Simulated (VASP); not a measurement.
The input files of a VASP run:

File POSCAR:
```
MgTe
1
    2.3045749798    -3.9916413836     0.0000000000
    2.3045749798     3.9916413836     0.0000000000
    0.0000000000     0.0000000000     7.4942794232
Mg Te
2 2
Direct
  0.6666670000   0.3333330000   0.4997533923
  0.3333330000   0.6666670000   1.0064251478
  0.6666670000   0.3333330000   0.8762466077
  0.3333330000   0.6666670000   0.3762466077
```

### INCAR
```
ALGO=Normal
EDIFF=1E-7
ENCUT=480
GGA=PE
ISIF=2
ISMEAR=0
LASPH=.True.
LCHARG=.False.
LMAXMIX=4
LREAL=.False.
LWAVE=.False.
NELM=100
PREC=Accurate
SIGMA=0.05
SYSTEM=MgTe
```

KPOINTS:
```
Regular mesh
0
gamma
  6 6 4
```

POTCAR, in this order: Mg Te (PBE.64 set). Program: vasp_std.

Write an equivalent input for Quantum ESPRESSO's pw.x.

One equivalent input (not run):
```
&CONTROL
  calculation = 'scf'
  pseudo_dir = './pseudo'
  outdir = './out'
  tprnfor = .true.
  tstress = .true.
/
&SYSTEM
  ibrav = 0
  nat = 4
  ntyp = 2
  ecutwfc = 84
  occupations = 'smearing'
  smearing = 'gaussian'
  degauss = 0.003675
  input_dft = 'pbe'
/
&ELECTRONS
  conv_thr = 7.3e-09
  electron_maxstep = 100
/
ATOMIC_SPECIES
  Mg 24.305 Mg.upf
  Te 127.600 Te.upf
CELL_PARAMETERS angstrom
     2.3045750   -3.9916414    0.0000000
     2.3045750    3.9916414    0.0000000
     0.0000000    0.0000000    7.4942794
ATOMIC_POSITIONS crystal
  Mg   0.6666670  0.3333330  0.4997534
  Mg   0.3333330  0.6666670  1.0064251
  Te   0.6666670  0.3333330  0.8762466
  Te   0.3333330  0.6666670  0.3762466
K_POINTS automatic
  6 6 4 0 0 0
```
The two are equivalent in intent, not identical: the potentials are each code's own (VASP's PAW set, PseudoDojo norm-conserving files in pw.x), so ENCUT and ecutwfc are chosen apart and not converted; conv_thr bounds pw.x's estimated SCF error, while EDIFF bounds the energy change between steps.

The compound is MgTe in the wurtzite structure. This cell was strained or had an atom moved on purpose.
